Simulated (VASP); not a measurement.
# AgPt3 (Fm-3m) in VASP: a series of runs

The runs below take AgPt3 through single point, with PBEsol.

Everything below comes from runs of VASP 6.6.1. Logs are shortened: lines on timing, memory, paths and dates and some standing lists are left out, and cuts for length are marked.

## (1) The cell of the first run

The structure is cubic, space group Fm-3m (No. 225). Conventional cell: a = 6.243 Å, b = 6.243 Å, c = 6.243 Å, α = 90.00°, β = 90.00°, γ = 90.00°. Ag (site symmetry m-3m) has 14 Pt at 2.70 to 3.12 Å within 3.6 Å. Pt (site symmetry m-3m) has 8 Pt at 2.70 Å and 6 Ag at 3.12 Å within 3.6 Å. Pt (site symmetry -43m) has 4 Ag at 2.70 Å and 10 Pt at 2.70 to 3.12 Å within 3.6 Å.

## (2) Single point, PBEsol

INCAR

```
ALGO = Normal
EDIFF = 1E-6
ENCUT = 500
GGA = PS
GGA_COMPAT = F
ISIF = 2
ISMEAR = 0
LASPH = T
LCHARG = F
LREAL = F
LWAVE = F
NBANDS = 28
NELM = 120
PREC = Accurate
SIGMA = 0.05
```

KPOINTS

```
k-points
0
Gamma
  5 5 5
```

POSCAR

```
AgPt3
1.0
    0.0000000000      3.1214320123      3.1214320123
    3.1214320123      0.0000000000      3.1214320123
    3.1214320123      3.1214320123      0.0000000000
Ag Pt
1 3
Direct
    0.0000000000      0.0000000000      0.0000000000
    0.5000000000      0.5000000000      0.5000000000
    0.2500000000      0.2500000000      0.2500000000
    0.7500000000      0.7500000000      0.7500000000
```

Potentials or basis: VASP PAW PBE potentials, release 64 (Ag, Pt).

Started as:

```console
> cat potpaw_PBE.64/Ag/POTCAR potpaw_PBE.64/Pt/POTCAR > POTCAR
> mpirun -np 1 vasp_std > vasp.out
```

OUTCAR:

```text
EDIFF = 1E-6
   ENCUT = 500
   GGA = PS
   ISIF = 2
   ISMEAR = 0
   LASPH = T
   LREAL = F
   NELM = 120
   PREC = Accurate

 ion  position               nearest neighbor table
   1  0.000  0.000  0.000-   3 2.70   4 2.70   4 2.70   4 2.70   4 2.70   3 2.70   3 2.70   3 2.70
                             2 3.12   2 3.12   2 3.12   2 3.12   2 3.12   2 3.12
   2  0.500  0.500  0.500-   3 2.70   4 2.70   3 2.70   3 2.70   3 2.70   4 2.70   4 2.70   4 2.70
                             1 3.12   1 3.12   1 3.12   1 3.12   1 3.12   1 3.12
   3  0.250  0.250  0.250-   1 2.70   2 2.70   1 2.70   1 2.70   1 2.70   2 2.70   2 2.70   2 2.70
                             4 3.12   4 3.12   4 3.12   4 3.12   4 3.12   4 3.12
   4  0.750  0.750  0.750-   1 2.70   2 2.70   2 2.70   2 2.70   2 2.70   1 2.70   1 2.70   1 2.70
                             3 3.12   3 3.12   3 3.12   3 3.12   3 3.12   3 3.12

  LATTYP: Found a face centered cubic cell.
 ALAT       =     6.2428640246

  Lattice vectors:

 A1 = (   0.0000000000,   3.1214320123,   3.1214320123)
 A2 = (   3.1214320123,   0.0000000000,   3.1214320123)
 A3 = (   3.1214320123,   3.1214320123,   0.0000000000)

Analysis of symmetry for initial positions (statically):
=====================================================================
 Subroutine PRICEL returns:
 Original cell was already a primitive cell.

 Routine SETGRP: Setting up the symmetry group for a
 face centered cubic supercell.

 Subroutine GETGRP returns: Found 48 space group operations
 (whereof 48 operations were pure point group operations)
 out of a pool of 48 trial point group operations.

The static configuration has the point symmetry O_h .

Analysis of symmetry for dynamics (positions and initial velocities):
=====================================================================
 Subroutine PRICEL returns:
 Original cell was already a primitive cell.

 Routine SETGRP: Setting up the symmetry group for a
 face centered cubic supercell.

 Subroutine GETGRP returns: Found 48 space group operations
 (whereof 48 operations were pure point group operations)
 out of a pool of 48 trial point group operations.

The dynamic configuration has the point symmetry O_h .

 Subroutine INISYM returns: Found 48 space group operations
 (whereof 48 operations are pure point group operations),
 and found     1 'primitive' translations

----------------------------------------------------------------------------------------

                                     Primitive cell
[... 80 lines left out ...]
   EDIFF  = 0.1E-05   stopping-criterion for ELM
   LREAL  =      F    real-space projection
   EDIFFG = 0.1E-04   stopping-criterion for IOM
   NSW    =      0    number of steps for IOM
   IBRION =     -1    ionic relax: 0-MD 1-quasi-New 2-CG
   NFREE  =      0    steps in history (QN), initial steepest desc. (CG)
   ISIF   =      2    stress and relaxation
   ISYM   =      2    0-nonsym 1-usesym 2-fastsym
   POTIM  = 0.5000    time-step for ionic-motion
   TEBEG  =    0.0;   TEEND  =   0.0 temperature during run
   PSTRESS=    0.0 pullay stress
   NELECT =      41.0000    total number of electrons
   NUPDOWN=      -1.0000    fix difference up-down
   EMIN   =  10.00;   EMAX   =-10.00  energy-range for DOS
   EFERMI =   0.00;   METHOD = LEGACY
   ISMEAR =     0;   SIGMA  =   0.05  broadening in eV -4-tet -1-fermi 0-gaus
   EFERMI_NEDOS =   21; number of points for ismear=-14 and -15
   IALGO  =     38    algorithm
   IMIX   =      4    mixing-type and parameters
     AMIX     =   0.40;   BMIX     =  1.00
     AMIX_MAG =   1.60;   BMIX_MAG =  1.00
  volume/ion in A,a.u.               =      15.21       102.62
  Fermi-wavevector in a.u.,A,eV,Ry     =   1.435398  2.712508 28.032988  2.060366
  Thomas-Fermi vector in A             =   2.554701
   LORBIT       =      0    0 simple, 1 ext, 2 COOP (PROOUT), +10 PAW based schemes
   GGA     = PS    functional components
   LHFCALC =     F    Hartree Fock is set to
   AEXX    =    0.0000 exact exchange contribution
   IVDW    =     0    specifies the selected vdW correction
   LEPSILON=     F    determine dielectric tensor
   LRPA    =     F    only Hartree local field effects (RPA)
 non-spin polarized calculation
 Gauss-broadening in eV      SIGMA  =   0.05
  energy-cutoff  :      500.00
  volume of cell :       60.83
 maximum number of plane-waves:      1554
   NGX = 17   NGY = 17   NGZ = 17

 number of electron      41.0000001 magnetization

 Free energy of the ion-electron system (eV)
  ---------------------------------------------------
  ext. energy  EPLUGINS =         0.00000000
  ---------------------------------------------------
  free energy    TOTEN  =       -23.59871365 eV

  energy without entropy =      -23.58784360  energy(sigma->0) =      -23.59327863

 E-fermi :  10.3201     XC(G=0): -13.4602

 val. band max:       10.3123807154   @ k =   0.0000   0.0000   0.0000
 cond. band min:      10.3219497803   @ k =  -0.4000   0.4000   0.0000
 fundamental gap:      0.0095690649
 Fermi energy:        10.3201148263

 k-point     1 :       0.0000    0.0000    0.0000
  band No.  band energies     occupation
      1       0.8335      2.00000
      2       3.8349      2.00000
      3       3.8349      2.00000
      4       5.1708      2.00000
      5       5.1708      2.00000
      6       5.1708      2.00000
[... 299 lines left out ...]
     27      19.6803      0.00000
     28      22.9858      0.00000

------------------------ aborting loop because EDIFF is reached ----------------------------------------

  FORCE on cell =-STRESS in cart. coord.  units (eV):
  Direction    XX          YY          ZZ          XY          YZ          ZX
  --------------------------------------------------------------------------------------
  -------------------------------------------------------------------------------------
  Total        1.2609743      1.2609743      1.2609743     -0.0000000     -0.0000000      0.0000000
  in kB       33.2143069     33.2143069     33.2143069     -0.0000000     -0.0000000      0.0000000
  external PRESSURE =      33.2143069 kB  Pullay stress =       0.0000000 kB

 VOLUME and BASIS-vectors are now :
 -----------------------------------------------------------------------------
  energy-cutoff  :      500.00
  volume of cell :       60.83
      direct lattice vectors                 reciprocal lattice vectors
     0.000000000  3.121432012  3.121432012    -0.160182890  0.160182890  0.160182890
     3.121432012  0.000000000  3.121432012     0.160182890 -0.160182890  0.160182890
     3.121432012  3.121432012  0.000000000     0.160182890  0.160182890 -0.160182890

 POSITION                                       TOTAL-FORCE (eV/Angst)
 -----------------------------------------------------------------------------------
      0.00000      0.00000      0.00000        -0.000000      0.000000      0.000000
      3.12143      3.12143      3.12143        -0.000000      0.000000      0.000000
      1.56072      1.56072      1.56072         0.000000      0.000000      0.000000
      4.68215      4.68215      4.68215        -0.000000     -0.000000     -0.000000
 -----------------------------------------------------------------------------------
    total drift:                                0.000000     -0.000000      0.000000

  FREE ENERGIE OF THE ION-ELECTRON SYSTEM (eV)
  ---------------------------------------------------
  free  energy   TOTEN  =       -23.5987136509 eV

  energy  without entropy=      -23.5878436013  energy(sigma->0) =      -23.59327863
```

stdout:

```text
POSCAR found type information on POSCAR AgPt
 POSCAR found :  2 types and       4 ions
 scaLAPACK will be used
 -----------------------------------------------------------------------------
|                                                                             |
|                                                                             |
|     You enforced a specific xc type in the INCAR file but a different       |
|     I HOPE YOU KNOW WHAT YOU ARE DOING!                                     |
|                                                                             |
 -----------------------------------------------------------------------------

 LDA part: xc-table for (Slater+PW92), standard interpolation
 POSCAR, INCAR and KPOINTS ok, starting setup
 FFT: planning ... GRIDC
 FFT: planning ... GRID_SOFT
 FFT: planning ... GRID
 WAVECAR not read
 entering main loop
```

It took 14 s on 1 thread of Intel Xeon 8259CL, shared host; peak memory 0.18 GiB.

What came out:

| Item | Value |
| --- | --- |
| Free energy | -23.5987 eV |
| Pressure | 3.3 GPa |
| Band gap on the k mesh | zero (an odd number of electrons rules out a gap without spin polarisation) |

Caveat: the cell stands under pressure; the PAW data sets were made with another functional, which shifts forces and pressure a little; spin-orbit coupling is left out, which moves the levels of the heavy elements.

## (3) Single point, PBEsol

This run uses another cell than the first one, of 15.44 Å³/atom.

INCAR

```
SYSTEM = AgPt3
  PREC = Accurate
  ENCUT = 500
  EDIFF = 1E-6
  ISMEAR = 0
  SIGMA = 0.05
  LREAL = .FALSE.
  LASPH = .TRUE.
  NELM = 120
  ALGO = Normal
  ISIF = 2
  LWAVE = .FALSE.
  LCHARG = .FALSE.
  GGA = PS
  NBANDS = 28
  GGA_COMPAT = .FALSE.
```

KPOINTS

```
Automatic mesh
0
G
  5 5 5
  0 0 0
```

POSCAR

```
AgPt3
1.0
    0.0000000000      3.1371970878      3.1371970878
    3.1371970878      0.0000000000      3.1371970878
    3.1371970878      3.1371970878      0.0000000000
Ag Pt
1 3
Direct
    0.0000000000      0.0000000000      0.0000000000
    0.5000000000      0.5000000000      0.5000000000
    0.2500000000      0.2500000000      0.2500000000
    0.7500000000      0.7500000000      0.7500000000
```

Potentials or basis: VASP PAW PBE potentials, release 64 (Ag, Pt).

Started as:

```console
> cat potpaw_PBE.64/Ag/POTCAR potpaw_PBE.64/Pt/POTCAR > POTCAR
> mpirun -np 1 vasp_std > vasp.out
```

Wall time 20 s (1 thread of Intel Xeon 8259CL, shared host); peak memory 0.18 GiB.

The run converged. Its results:

* Free energy: -23.6078 eV
* Pressure: -0.3 GPa
* Band gap on the k mesh: zero (an odd number of electrons rules out a gap without spin polarisation)

Levels at points of the mesh, in eV from the Fermi level:
| k point | band 18 | band 19 | band 20 | band 21 | band 22 | band 23 | band 24 | band 25 |
| --- | --- | --- | --- | --- | --- | --- | --- | --- |
| (0.00, 0.00, 0.00) | -0.44 | -0.01 | -0.01 | -0.01 | 5.08 | 5.66 | 7.71 | 7.71 |

Caveat: the PAW data sets were made with another functional, which shifts forces and pressure a little; spin-orbit coupling is left out, which moves the levels of the heavy elements.

## (4) Single point, PBEsol

This run uses another cell than the first one, of 15.44 Å³/atom.

INCAR

```
PREC = Accurate
ENCUT = 500
EDIFF = 1E-6
ISMEAR = 0
SIGMA = 0.05
LREAL = F
LASPH = T
NELM = 120
ALGO = Normal
ISIF = 2
LWAVE = F
LCHARG = F
GGA = PS
NBANDS = 28
GGA_COMPAT = F
```

KPOINTS

```
Automatic mesh
0
Gamma
  5 5 5
```

POSCAR is that of step 3.

Potentials or basis: VASP PAW PBE potentials, release 64 (Ag, Pt).

Started as:

```console
> cat potpaw_PBE.64/Ag/POTCAR potpaw_PBE.64/Pt/POTCAR > POTCAR
> mpirun -np 1 vasp_std > vasp.out
```

OUTCAR:

```text
PREC = Accurate
   ENCUT = 500
   EDIFF = 1E-6
   ISMEAR = 0
   LREAL = F
   LASPH = T
   NELM = 120
   ISIF = 2
   GGA = PS

 ion  position               nearest neighbor table
   1  0.000  0.000  0.000-   4 2.72   4 2.72   4 2.72   3 2.72   3 2.72   3 2.72   4 2.72   3 2.72
                             2 3.14   2 3.14   2 3.14   2 3.14   2 3.14   2 3.14
   2  0.500  0.500  0.500-   3 2.72   3 2.72   3 2.72   4 2.72   4 2.72   4 2.72   4 2.72   3 2.72
                             1 3.14   1 3.14   1 3.14   1 3.14   1 3.14   1 3.14
   3  0.250  0.250  0.250-   1 2.72   1 2.72   1 2.72   2 2.72   2 2.72   2 2.72   2 2.72   1 2.72
                             4 3.14   4 3.14   4 3.14   4 3.14   4 3.14   4 3.14
   4  0.750  0.750  0.750-   2 2.72   2 2.72   2 2.72   1 2.72   1 2.72   1 2.72   2 2.72   1 2.72
                             3 3.14   3 3.14   3 3.14   3 3.14   3 3.14   3 3.14

  LATTYP: Found a face centered cubic cell.
 ALAT       =     6.2743941756

  Lattice vectors:

 A1 = (   0.0000000000,   3.1371970878,   3.1371970878)
 A2 = (   3.1371970878,   0.0000000000,   3.1371970878)
 A3 = (   3.1371970878,   3.1371970878,   0.0000000000)

Analysis of symmetry for initial positions (statically):
=====================================================================
 Subroutine PRICEL returns:
 Original cell was already a primitive cell.

 Routine SETGRP: Setting up the symmetry group for a
 face centered cubic supercell.

 Subroutine GETGRP returns: Found 48 space group operations
 (whereof 48 operations were pure point group operations)
 out of a pool of 48 trial point group operations.

The static configuration has the point symmetry O_h .

Analysis of symmetry for dynamics (positions and initial velocities):
=====================================================================
 Subroutine PRICEL returns:
 Original cell was already a primitive cell.

 Routine SETGRP: Setting up the symmetry group for a
 face centered cubic supercell.

 Subroutine GETGRP returns: Found 48 space group operations
 (whereof 48 operations were pure point group operations)
 out of a pool of 48 trial point group operations.

[... 110 lines left out ...]
  volume/ion in A,a.u.               =      15.44       104.18
  Fermi-wavevector in a.u.,A,eV,Ry     =   1.428184  2.698877 27.751952  2.039711
  Thomas-Fermi vector in A             =   2.548274
   LORBIT       =      0    0 simple, 1 ext, 2 COOP (PROOUT), +10 PAW based schemes
   GGA     = PS    functional components
   LHFCALC =     F    Hartree Fock is set to
   AEXX    =    0.0000 exact exchange contribution
   IVDW    =     0    specifies the selected vdW correction
   LEPSILON=     F    determine dielectric tensor
   LRPA    =     F    only Hartree local field effects (RPA)
 non-spin polarized calculation
 Gauss-broadening in eV      SIGMA  =   0.05
  energy-cutoff  :      500.00
  volume of cell :       61.75
 maximum number of plane-waves:      1584
   NGX = 17   NGY = 17   NGZ = 17

 number of electron      40.9999999 magnetization

 Free energy of the ion-electron system (eV)
  ---------------------------------------------------
  ext. energy  EPLUGINS =         0.00000000
  ---------------------------------------------------
  free energy    TOTEN  =       -23.60779097 eV

  energy without entropy =      -23.59675670  energy(sigma->0) =      -23.60227384

 E-fermi :  10.0478     XC(G=0): -13.3697

 val. band max:       10.0474790465   @ k =  -0.4000   0.4000   0.0000
 cond. band min:      10.0621301768   @ k =  -0.4000   0.4000   0.2000
 fundamental gap:      0.0146511302
 Fermi energy:        10.0477738356

 k-point     1 :       0.0000    0.0000    0.0000
  band No.  band energies     occupation
      1       0.7166      2.00000
      2       3.7116      2.00000
      3       3.7116      2.00000
      4       4.9983      2.00000
      5       4.9983      2.00000
      6       4.9983      2.00000
[... 299 lines left out ...]
     27      19.2928      0.00000
     28      22.5867      0.00000

------------------------ aborting loop because EDIFF is reached ----------------------------------------

  FORCE on cell =-STRESS in cart. coord.  units (eV):
  Direction    XX          YY          ZZ          XY          YZ          ZX
  --------------------------------------------------------------------------------------
  -------------------------------------------------------------------------------------
  Total       -0.1295758     -0.1295758     -0.1295758      0.0000000     -0.0000000      0.0000000
  in kB       -3.3618566     -3.3618566     -3.3618566      0.0000000     -0.0000000      0.0000000
  external PRESSURE =      -3.3618566 kB  Pullay stress =       0.0000000 kB

 VOLUME and BASIS-vectors are now :
 -----------------------------------------------------------------------------
  energy-cutoff  :      500.00
  volume of cell :       61.75
      direct lattice vectors                 reciprocal lattice vectors
     0.000000000  3.137197088  3.137197088    -0.159377937  0.159377937  0.159377937
     3.137197088  0.000000000  3.137197088     0.159377937 -0.159377937  0.159377937
     3.137197088  3.137197088  0.000000000     0.159377937  0.159377937 -0.159377937

 POSITION                                       TOTAL-FORCE (eV/Angst)
 -----------------------------------------------------------------------------------
      0.00000      0.00000      0.00000        -0.000000      0.000000      0.000000
      3.13720      3.13720      3.13720        -0.000000      0.000000      0.000000
      1.56860      1.56860      1.56860         0.000000      0.000000      0.000000
      4.70580      4.70580      4.70580        -0.000000     -0.000000     -0.000000
 -----------------------------------------------------------------------------------
    total drift:                                0.000000     -0.000000      0.000000

  FREE ENERGIE OF THE ION-ELECTRON SYSTEM (eV)
  ---------------------------------------------------
  free  energy   TOTEN  =       -23.6077909735 eV

  energy  without entropy=      -23.5967567009  energy(sigma->0) =      -23.60227384
```

stdout:

```text
POSCAR found type information on POSCAR AgPt
 POSCAR found :  2 types and       4 ions
 scaLAPACK will be used
 -----------------------------------------------------------------------------
|                                                                             |
|                                                                             |
|     You enforced a specific xc type in the INCAR file but a different       |
|     I HOPE YOU KNOW WHAT YOU ARE DOING!                                     |
|                                                                             |
 -----------------------------------------------------------------------------

 LDA part: xc-table for (Slater+PW92), standard interpolation
 POSCAR, INCAR and KPOINTS ok, starting setup
 FFT: planning ... GRIDC
 FFT: planning ... GRID_SOFT
 FFT: planning ... GRID
 WAVECAR not read
 entering main loop
```

Wall time 21 s (1 thread of Intel Xeon 8259CL, shared host); peak memory 0.18 GiB.

Results:

```
Free energy            : -23.6078 eV
Pressure               : -0.3 GPa
Band gap on the k mesh : zero (an odd number of electrons rules out a gap without spin polarisation)
```

Caveat: the PAW data sets were made with another functional, which shifts forces and pressure a little; spin-orbit coupling is left out, which moves the levels of the heavy elements.

(Continued in part 2 of 2.)
